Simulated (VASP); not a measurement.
All values below come from PBE GGA, VASP's PBE PAW potentials (set 64) (plane waves; VASP).

Input for VASP

**POSCAR**
```
FeO
1
    0.0000000000     2.1312150000     2.1312150000
    2.1312150000     0.0000000000     2.1312150000
    2.1312150000     2.1312150000     0.0000000000
Fe O
1 1
Direct
  0.0000000000   0.0000000000   0.0000000000
  0.5000000000   0.5000000000   0.5000000000
```

INCAR:
```
SYSTEM = FeO
PREC = Accurate
ENCUT = 400
EDIFF = 1E-6
NELM = 100
ALGO = Normal
LREAL = .FALSE.
LASPH = .TRUE.
ISMEAR = -1
SIGMA = 0.3
GGA = PE
LMAXMIX = 4
LWAVE = .FALSE.
LCHARG = .FALSE.
ISIF = 2
ISPIN = 2
LORBIT = 11
```

### KPOINTS
```
Automatic mesh
0
Gamma
21 21 21
0 0 0
```

POTCAR, in this order: Fe O (PBE.64 set). Program: vasp_std. The INCAR's line for the spin-polarised start is left out here.

Gaps are read on the run's mesh, which can miss a band edge. The run has a spin-polarised start. With one Fe per cell, the order is ferromagnetic; real FeO's ground state is antiferromagnetic, which this cell can't hold.

Problem. What does the run give for the energy per atom (σ→0), cell moment, band gap (on the k-mesh)?

Solution. 
The energy per atom (σ→0) is -7.460 eV/atom and the cell moment comes out as 3.78 μB. The band gap (on the k-mesh) comes out as none (metal, semimetal or under 0.01 eV).

**OSZICAR**
```
...
DAV:  10    -0.151665900827E+02   -0.46691E-02   -0.12851E-02 20444   0.245E+00    0.522E-01
DAV:  11    -0.151658508012E+02    0.73928E-03   -0.10201E-02 21877   0.198E+00    0.155E-01
DAV:  12    -0.151658709274E+02   -0.20126E-04   -0.82914E-04 20228   0.398E-01    0.430E-02
DAV:  13    -0.151658779256E+02   -0.69982E-05   -0.43691E-05 16197   0.615E-02    0.444E-02
DAV:  14    -0.151658804126E+02   -0.24869E-05   -0.40388E-05 22222   0.924E-02    0.145E-02
DAV:  15    -0.151658791730E+02    0.12396E-05   -0.42726E-06 15303   0.230E-02    0.544E-03
DAV:  16    -0.151658790843E+02    0.88641E-07   -0.87306E-07  7605   0.122E-02
   1 F= -.15165879E+02 E0= -.14919393E+02  d E =-.492971E+00  mag=     3.7765
```

The structure comes from a computed database's FeO entry; how it stands against other phases isn't given here. The cell was not relaxed at this level. The run is one of a series of settings (SIGMA = 0.3, KPOINTS 21×21×21 Γ-centred mesh against the base run). Its Fermi–Dirac smearing of 0.3 eV is very wide (entropy term of -0.49 eV per cell), so the energy and moment are those of strongly smeared occupations, not converged ground-state values.
